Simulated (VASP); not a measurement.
Computed with PBE GGA, VASP's PBE PAW potentials (set 64) (plane waves; VASP).

VASP ran on this input.

**INCAR**
```
SYSTEM = Al35N36
PREC = Normal
ENCUT = 400
EDIFF = 1E-5
NELM = 100
ALGO = Fast
LREAL = Auto
LASPH = .TRUE.
ISMEAR = 0
SIGMA = 0.05
GGA = PE
LWAVE = .TRUE.
LCHARG = .FALSE.
NELMIN = 4
ISYM = 0
NELECT = 288.0
IBRION = 2
ISIF = 2
NSW = 60
EDIFFG = -0.03
```

KPOINTS:
```
Automatic mesh
0
gamma
1 1 1
0 0 0
```

File POSCAR:
```
Al35N36
1
    4.6932676572    -8.1289780179     0.0000000000
    4.6932676572     8.1289780179     0.0000000000
    0.0000000000     0.0000000000    10.0192026156
Al N
35 36
Direct
  0.2222220000   0.1111110000   0.2500000000
  0.1111110000   0.2222220000   0.0000000000
  0.2222220000   0.1111110000   0.7500000000
  0.1074920000   0.2211480000   0.4992230000
  0.2160250000   0.4413550000   0.2456200000
  0.1111110000   0.5555560000   0.0000000000
  0.2261980000   0.4435630000   0.7485270000
  0.1102230000   0.5539940000   0.5047900000
  0.2222220000   0.7777780000   0.2500000000
  0.1111110000   0.8888890000   0.0000000000
  0.2222220000   0.7777780000   0.7500000000
  0.1111110000   0.8888890000   0.5000000000
  0.5555560000   0.1111110000   0.2500000000
  0.4444440000   0.2222220000   0.0000000000
  0.5555560000   0.1111110000   0.7500000000
  0.4461870000   0.2184350000   0.4975870000
  0.5575620000   0.4476980000   0.2541090000
  0.4444440000   0.5555560000   0.0000000000
  0.5496770000   0.4399160000   0.7536330000
  0.5582280000   0.7801640000   0.2520150000
  0.4444440000   0.8888890000   0.0000000000
  0.5520000000   0.7769370000   0.7459720000
  0.4381240000   0.8850660000   0.5029260000
  0.8888890000   0.1111110000   0.2500000000
  0.7777780000   0.2222220000   0.0000000000
  0.8888890000   0.1111110000   0.7500000000
  0.7777780000   0.2222220000   0.5000000000
  0.8888890000   0.4444440000   0.2500000000
  0.7777780000   0.5555560000   0.0000000000
  0.8888890000   0.4444440000   0.7500000000
  0.7761090000   0.5563970000   0.5046190000
  0.8888890000   0.7777780000   0.2500000000
  0.7777780000   0.8888890000   0.0000000000
  0.8888890000   0.7777780000   0.7500000000
  0.7838530000   0.8917560000   0.5038050000
  0.2222220000   0.1111110000   0.4410000000
  0.1111110000   0.2222220000   0.1910000000
  0.2222220000   0.1111110000   0.9410000000
  0.1111110000   0.2222220000   0.6910000000
  0.2230740000   0.4445940000   0.4363420000
  0.1111110000   0.5555560000   0.1910000000
  0.2222220000   0.4444440000   0.9410000000
  0.1111110000   0.5555560000   0.6910000000
  0.2222220000   0.7777780000   0.4410000000
  0.1111110000   0.8888890000   0.1910000000
  0.2222220000   0.7777780000   0.9410000000
  0.1111110000   0.8888890000   0.6910000000
  0.5555560000   0.1111110000   0.4410000000
  0.4444440000   0.2222220000   0.1910000000
  0.5555560000   0.1111110000   0.9410000000
  0.4444440000   0.2222220000   0.6910000000
  0.5518680000   0.4441120000   0.4381250000
  0.4435780000   0.5518850000   0.1884750000
  0.5555560000   0.4444440000   0.9410000000
  0.4435490000   0.5491710000   0.6902250000
  0.5514430000   0.7788730000   0.4362590000
  0.4444440000   0.8888890000   0.1910000000
  0.5555560000   0.7777780000   0.9410000000
  0.4444440000   0.8888890000   0.6910000000
  0.8888890000   0.1111110000   0.4410000000
  0.7777780000   0.2222220000   0.1910000000
  0.8888890000   0.1111110000   0.9410000000
  0.7777780000   0.2222220000   0.6910000000
  0.8888890000   0.4444440000   0.4410000000
  0.7777780000   0.5555560000   0.1910000000
  0.8888890000   0.4444440000   0.9410000000
  0.7777780000   0.5555560000   0.6910000000
  0.8888890000   0.7777780000   0.4410000000
  0.7777780000   0.8888890000   0.1910000000
  0.8888890000   0.7777780000   0.9410000000
  0.7777780000   0.8888890000   0.6910000000
```

POTCAR, in this order: Al N (PBE.64 set). Program: vasp_gam.

The resulting files:

**OSZICAR**
```
...
RMM:   4    -0.499921871350E+03    0.33899E-03   -0.31192E-03   361   0.108E-01    0.352E-02
RMM:   5    -0.499921909255E+03   -0.37905E-04   -0.56219E-04   386   0.430E-02    0.272E-02
RMM:   6    -0.499921913664E+03   -0.44086E-05   -0.12348E-04   337   0.225E-02    0.131E-02
RMM:   7    -0.499921911160E+03    0.25030E-05   -0.22698E-05   235   0.107E-02
  12 F= -.49992191E+03 E0= -.49992191E+03  d E =-.153612E-01
       N       E                     dE             d eps       ncg     rms          rms(c)
DAV:   1    -0.499922582045E+03   -0.66838E-03   -0.10652E+00   360   0.227E+00    0.146E-01
RMM:   2    -0.499923754377E+03   -0.11723E-02   -0.16206E-02   360   0.257E-01    0.837E-02
RMM:   3    -0.499923771954E+03   -0.17577E-04   -0.24630E-03   362   0.919E-02    0.549E-02
RMM:   4    -0.499923703734E+03    0.68220E-04   -0.64044E-04   360   0.499E-02    0.165E-02
RMM:   5    -0.499923713454E+03   -0.97197E-05   -0.13830E-04   323   0.206E-02    0.128E-02
RMM:   6    -0.499923714365E+03   -0.91152E-06   -0.25446E-05   236   0.101E-02
  13 F= -.49992371E+03 E0= -.49992371E+03  d E =-.171644E-01
       N       E                     dE             d eps       ncg     rms          rms(c)
DAV:   1    -0.499928854106E+03   -0.51407E-02   -0.61227E+00   360   0.524E+00    0.333E-01
RMM:   2    -0.499934901447E+03   -0.60473E-02   -0.88026E-02   360   0.576E-01    0.192E-01
RMM:   3    -0.499934864007E+03    0.37440E-04   -0.13561E-02   363   0.209E-01    0.127E-01
RMM:   4    -0.499934434384E+03    0.42962E-03   -0.36815E-03   361   0.113E-01    0.353E-02
RMM:   5    -0.499934489977E+03   -0.55593E-04   -0.71905E-04   383   0.468E-02    0.275E-02
RMM:   6    -0.499934494537E+03   -0.45605E-05   -0.10228E-04   339   0.214E-02    0.121E-02
RMM:   7    -0.499934495012E+03   -0.47486E-06   -0.21003E-05   233   0.962E-03
  14 F= -.49993450E+03 E0= -.49993450E+03  d E =-.107806E-01
       N       E                     dE             d eps       ncg     rms          rms(c)
DAV:   1    -0.499934558080E+03   -0.63543E-04   -0.11767E-01   392   0.726E-01    0.472E-02
RMM:   2    -0.499934675574E+03   -0.11749E-03   -0.17029E-03   360   0.800E-02    0.263E-02
RMM:   3    -0.499934675499E+03    0.74579E-07   -0.26647E-04   348   0.296E-02    0.174E-02
RMM:   4    -0.499934668189E+03    0.73105E-05   -0.67515E-05   292   0.156E-02
  15 F= -.49993467E+03 E0= -.49993467E+03  d E =-.109538E-01
       N       E                     dE             d eps       ncg     rms          rms(c)
DAV:   1    -0.499937176143E+03   -0.25006E-02   -0.53327E+00   360   0.470E+00    0.303E-01
RMM:   2    -0.499942152264E+03   -0.49761E-02   -0.73389E-02   360   0.502E-01    0.175E-01
RMM:   3    -0.499942011113E+03    0.14115E-03   -0.11247E-02   363   0.185E-01    0.113E-01
RMM:   4    -0.499941660414E+03    0.35070E-03   -0.30408E-03   361   0.992E-02    0.334E-02
RMM:   5    -0.499941706037E+03   -0.45622E-04   -0.61379E-04   384   0.423E-02    0.253E-02
RMM:   6    -0.499941709358E+03   -0.33209E-05   -0.81662E-05   321   0.192E-02
  16 F= -.49994171E+03 E0= -.49994171E+03  d E =-.704117E-02
       N       E                     dE             d eps       ncg     rms          rms(c)
DAV:   1    -0.499941714167E+03   -0.81306E-05   -0.55035E-03   424   0.151E-01    0.111E-02
RMM:   2    -0.499941719721E+03   -0.55535E-05   -0.80326E-05   263   0.171E-02    0.679E-03
RMM:   3    -0.499941719895E+03   -0.17450E-06   -0.14064E-05   225   0.672E-03    0.471E-03
RMM:   4    -0.499941719702E+03    0.19383E-06   -0.32186E-06   191   0.335E-03
  17 F= -.49994172E+03 E0= -.49994172E+03  d E =-.705151E-02
       N       E                     dE             d eps       ncg     rms          rms(c)
DAV:   1    -0.499942501020E+03   -0.78112E-03   -0.27174E+00   368   0.357E+00    0.225E-01
RMM:   2    -0.499945608224E+03   -0.31072E-02   -0.41084E-02   360   0.399E-01    0.132E-01
RMM:   3    -0.499945668343E+03   -0.60119E-04   -0.60263E-03   362   0.141E-01    0.912E-02
RMM:   4    -0.499945459882E+03    0.20846E-03   -0.16701E-03   361   0.789E-02    0.256E-02
RMM:   5    -0.499945479910E+03   -0.20028E-04   -0.31418E-04   367   0.318E-02    0.192E-02
RMM:   6    -0.499945482761E+03   -0.28507E-05   -0.65097E-05   307   0.162E-02
  18 F= -.49994548E+03 E0= -.49994548E+03  d E =-.376306E-02
       N       E                     dE             d eps       ncg     rms          rms(c)
DAV:   1    -0.499945481965E+03   -0.20551E-05   -0.65193E-05   360   0.192E-02    0.731E-03
RMM:   2    -0.499945482391E+03   -0.42612E-06   -0.70207E-06   214   0.619E-03    0.451E-03
RMM:   3    -0.499945482454E+03   -0.62233E-07   -0.63185E-07   134   0.222E-03    0.283E-03
RMM:   4    -0.499945482462E+03   -0.87402E-08   -0.17351E-07    86   0.164E-03
  19 F= -.49994548E+03 E0= -.49994548E+03  d E =-.376276E-02
       N       E                     dE             d eps       ncg     rms          rms(c)
DAV:   1    -0.499945876049E+03   -0.39360E-03   -0.92985E-01   368   0.224E+00    0.139E-01
RMM:   2    -0.499946767358E+03   -0.89131E-03   -0.13984E-02   360   0.245E-01    0.796E-02
RMM:   3    -0.499946706608E+03    0.60750E-04   -0.19484E-03   362   0.878E-02    0.521E-02
RMM:   4    -0.499946633868E+03    0.72740E-04   -0.62015E-04   360   0.484E-02    0.150E-02
RMM:   5    -0.499946642077E+03   -0.82088E-05   -0.11826E-04   324   0.200E-02    0.106E-02
RMM:   6    -0.499946642843E+03   -0.76613E-06   -0.16153E-05   224   0.846E-03
  20 F= -.49994664E+03 E0= -.49994664E+03  d E =-.116038E-02
       N       E                     dE             d eps       ncg     rms          rms(c)
DAV:   1    -0.499946682233E+03   -0.40156E-04   -0.35582E-02   368   0.438E-01    0.280E-02
RMM:   2    -0.499946716420E+03   -0.34187E-04   -0.53566E-04   360   0.481E-02    0.159E-02
RMM:   3    -0.499946713738E+03    0.26814E-05   -0.72200E-05   274   0.169E-02    0.104E-02
RMM:   4    -0.499946710622E+03    0.31164E-05   -0.20966E-05   233   0.890E-03
  21 F= -.49994671E+03 E0= -.49994671E+03  d E =-.122816E-02
       N       E                     dE             d eps       ncg     rms          rms(c)
DAV:   1    -0.499947083195E+03   -0.36946E-03   -0.20742E-01   368   0.107E+00    0.675E-02
RMM:   2    -0.499947287856E+03   -0.20466E-03   -0.31220E-03   360   0.118E-01    0.379E-02
RMM:   3    -0.499947276934E+03    0.10922E-04   -0.42285E-04   364   0.423E-02    0.242E-02
RMM:   4    -0.499947263422E+03    0.13511E-04   -0.11979E-04   343   0.221E-02    0.695E-03
RMM:   5    -0.499947265027E+03   -0.16044E-05   -0.20786E-05   230   0.915E-03
  22 F= -.49994727E+03 E0= -.49994727E+03  d E =-.554405E-03
       N       E                     dE             d eps       ncg     rms          rms(c)
DAV:   1    -0.499947270678E+03   -0.72562E-05   -0.33679E-03   424   0.136E-01    0.891E-03
RMM:   2    -0.499947274573E+03   -0.38942E-05   -0.56753E-05   273   0.162E-02    0.531E-03
RMM:   3    -0.499947274558E+03    0.14510E-07   -0.85162E-06   204   0.597E-03    0.362E-03
RMM:   4    -0.499947274362E+03    0.19578E-06   -0.22022E-06   189   0.300E-03
  23 F= -.49994727E+03 E0= -.49994727E+03  d E =-.563740E-03
       N       E                     dE             d eps       ncg     rms          rms(c)
DAV:   1    -0.499947445154E+03   -0.17060E-03   -0.17656E-01   368   0.100E+00    0.635E-02
RMM:   2    -0.499947615938E+03   -0.17078E-03   -0.27368E-03   360   0.112E-01    0.352E-02
RMM:   3    -0.499947604985E+03    0.10952E-04   -0.38857E-04   363   0.403E-02    0.224E-02
RMM:   4    -0.499947593752E+03    0.11234E-04   -0.10962E-04   337   0.210E-02    0.665E-03
RMM:   5    -0.499947595372E+03   -0.16206E-05   -0.20047E-05   230   0.850E-03
  24 F= -.49994760E+03 E0= -.49994760E+03  d E =-.321010E-03
```

### OUTCAR
```
------------------------ aborting loop because EDIFF is reached ----------------------------------------
  FORCE on cell =-STRESS in cart. coord.  units (eV):
  Direction    XX          YY          ZZ          XY          YZ          ZX
  --------------------------------------------------------------------------------------
  Total       24.8307941     25.0161955     10.6239413      0.0005272      0.0001815      0.0019384
  in kB       52.0387389     52.4272910     22.2649549      0.0011049      0.0003804      0.0040623
  external PRESSURE =      42.2436616 kB  Pullay stress =       0.0000000 kB
  volume of cell :      764.49
      direct lattice vectors                 reciprocal lattice vectors
     4.693267657 -8.128978018  0.000000000     0.106535582 -0.061508347  0.000000000
     4.693267657  8.128978018  0.000000000     0.106535582  0.061508347  0.000000000
     0.000000000  0.000000000 10.019202616     0.000000000  0.000000000  0.099808342
  FREE ENERGIE OF THE ION-ELECTRON SYSTEM (eV)
  ---------------------------------------------------
  free  energy   TOTEN  =      -499.9475953721 eV

  energy  without entropy=     -499.9475953721  energy(sigma->0) =     -499.94759537

 reached required accuracy - stopping structural energy minimisation
```
(Selected blocks of OUTCAR.)

File CONTCAR:
```
Al35N36
   1.00000000000000
     4.6932676571999998   -8.1289780178999997    0.0000000000000000
     4.6932676571999998    8.1289780178999997    0.0000000000000000
     0.0000000000000000    0.0000000000000000   10.0192026155999994
  Al              N
    35    36
Direct
     0.2221871587635703    0.1114310306150870    0.2507234538289508
     0.1096935188152074    0.2214927219089917    0.0007011566374031
     0.2225299192531079    0.1120257414726326    0.7482264337167348
     0.1141913616863327    0.2279730616062811    0.4977461986657242
     0.2248993647703948    0.4456658800662364    0.2528501941046216
     0.1097164802079516    0.5545901564951965    0.0006729092691492
     0.2234779834202010    0.4449529354224176    0.7492482396302098
     0.1142347327528416    0.5527090083321539    0.4977446585283058
     0.2222327646067610    0.7771966554242395    0.2507403112160443
     0.1108073214020597    0.8885636388179607    0.9996315050235995
     0.2225587873020446    0.7769636727270760    0.7481905680504841
     0.1108354706731618    0.8885850847276706    0.4993053621661410
     0.5538066106894525    0.1101307058732455    0.2539886161339273
     0.4447920202023463    0.2214981491931294    0.0006351894618952
     0.5546047674273219    0.1105540817653404    0.7478355042159858
     0.4467484537353351    0.2279063356662826    0.4977026518226378
     0.5538332825409642    0.4456726578180373    0.2527252378039426
     0.4441380678422864    0.5552833557310644    0.9845096318519201
     0.5544800667566795    0.4449445405922567    0.7492206430742532
     0.5537935433884478    0.7745575277830247    0.2527564819011569
     0.4447968255594744    0.8897497061291167    0.0006677012818540
     0.5545080358150153    0.7759823831433800    0.7493187816299374
     0.4467764996114357    0.8852206390806018    0.4977558108276240
     0.8893080117764941    0.1101500186253412    0.2539625866205253
     0.7774672543227603    0.2219069335666816    0.0006112185626963
     0.8889410683012542    0.1105267566546395    0.7478397874995278
     0.7775105000538550    0.2219669051765277    0.4978366618575024
     0.8892979802701999    0.4455307313164467    0.2538757367394172
     0.7779318567097038    0.5545951562469453    0.0005942345786957
     0.8889090299701715    0.4447809010211908    0.7477889091430495
     0.7715057883800266    0.5526483774622700    0.4976789648899956
     0.8879829865505670    0.7772107176607477    0.2507261665540441
     0.7780028079155478    0.8897313469059667    0.0006744674891103
     0.8874723679430441    0.7769448403085530    0.7481716992404530
     0.7714898424278369    0.8852282882050058    0.4977256542617436
     0.2213721239877748    0.1097866918473523    0.4416988090639670
     0.1098219632116952    0.2191865438051553    0.1897142370637870
     0.2217306524073899    0.1104885595358209    0.9400243507339210
     0.1105936145198649    0.2213127199597803    0.6912976358315920
     0.1994997895711565    0.4329050597996746    0.4329509859290466
     0.1098735787247821    0.5570940399394236    0.1897004187715740
     0.2136939045916432    0.4400105737284387    0.9433269132100350
     0.1106067136403882    0.5557121701424330    0.6912957689839353
     0.2214366326149435    0.7779855062209515    0.4416853272800782
     0.1107827459740091    0.8885831036986853    0.1907319960035480
     0.2217823468246518    0.7776478002300303    0.9399698692966434
     0.1108454592521763    0.8886371048296876    0.6913549776648074
     0.5528192504740004    0.1095991870355455    0.4441937072170467
     0.4423236532818943    0.2191972990806185    0.1896478149916870
     0.5558874270528379    0.1111492352120845    0.9401180494835792
     0.4437469008454808    0.2213461305631823    0.6912529212120172
     0.5666257909113155    0.4329464744040640    0.4327631333350698
     0.4441406382780804    0.5552910621068524    0.1822564392045707
     0.5593700528481105    0.4400712215998989    0.9432777020697954
     0.4441865616362832    0.5553519588579693    0.7326676983829306
     0.5665002917162008    0.7999791713777553    0.4327939940651149
     0.4423542865080797    0.8895976102610110    0.1896753153873908
     0.5594396634355310    0.7857620835494808    0.9434008611549964
     0.4438163754275101    0.8888913983075066    0.6912965860625121
     0.8897984369757413    0.1096265721327900    0.4441484596733097
     0.7774417338868176    0.2219064857350227    0.1928930213537266
     0.8882737253909192    0.1111221052248950    0.9401166337320745
     0.7774670193070840    0.2219253671710527    0.6909209317613048
     0.8898595822670998    0.4466172817635673    0.4441244012435238
     0.7803036035130749    0.5571378777960759    0.1896099092794110
     0.8882729263902653    0.4434982043855827    0.9401243094444467
     0.7781119947137179    0.5556864349705504    0.6912468708892150
     0.8896029157589268    0.7780172881174827    0.4416721831194631
     0.7803090921447549    0.8896161139700598    0.1896699856247319
     0.8889218517433169    0.7776453444727139    0.9399594697377333
     0.7781141683286129    0.8888615746250632    0.6912869834622384
```

OUTCAR:
```
 val. band max:        7.2071960341   @ k =   0.0000   0.0000   0.0000

 cond. band min:       9.8409128747   @ k =   0.0000   0.0000   0.0000


 Fermi energy:         7.5083688282

 k-point     1 :       0.0000    0.0000    0.0000
  band No.  band energies     occupation
      1      -9.4320      2.00000
      2      -8.5739      2.00000
      3      -8.4845      2.00000
      4      -8.3494      2.00000
      5      -8.2807      2.00000
      6      -8.2802      2.00000
      7      -8.1596      2.00000
      8      -8.1590      2.00000
      9      -7.9525      2.00000
     10      -7.7458      2.00000
     11      -7.6292      2.00000
     12      -7.6111      2.00000
     13      -7.6109      2.00000
     14      -7.5960      2.00000
     15      -7.5948      2.00000
     16      -7.5614      2.00000
     17      -7.5610      2.00000
     18      -7.3635      2.00000
     19      -7.3625      2.00000
     20      -7.3456      2.00000
     21      -7.2962      2.00000
     22      -7.1447      2.00000
     23      -7.0790      2.00000
     24      -7.0783      2.00000
     25      -7.0200      2.00000
     26      -6.9192      2.00000
     27      -6.8883      2.00000
     28      -6.8413      2.00000
     29      -6.8401      2.00000
     30      -6.7593      2.00000
     31      -6.7581      2.00000
     32      -6.7171      2.00000
     33      -6.1638      2.00000
     34      -5.7511      2.00000
     35      -5.7455      2.00000
     36      -5.7441      2.00000
     37      -0.2056      2.00000
     38       0.7643      2.00000
     39       0.7697      2.00000
     40       0.7705      2.00000
     41       0.7998      2.00000
     42       0.8387      2.00000
     43       0.8500      2.00000
     44       0.8506      2.00000
     45       0.8569      2.00000
     46       0.8886      2.00000
     47       0.8893      2.00000
     48       0.9039      2.00000
     49       0.9039      2.00000
     50       0.9525      2.00000
     51       0.9529      2.00000
...
```

At this cut-off the stress carries a Pulay error, which pulls relaxed volumes low. The cell is charged, with a uniform compensating background: the total energy has no finite-size correction, and the printed pressure holds a large spurious part from the charge, so it isn't the defect's real stress on the crystal. The supercell is sampled at Γ alone, which is coarse: total energies, pressure and levels can be off, energies of defects by several tenths of an eV.

The cell is a supercell with a defect, built from AlN (wurtzite): vac_Al, charge -3. The run is not spin-polarised, so no state with unpaired spins was tried.
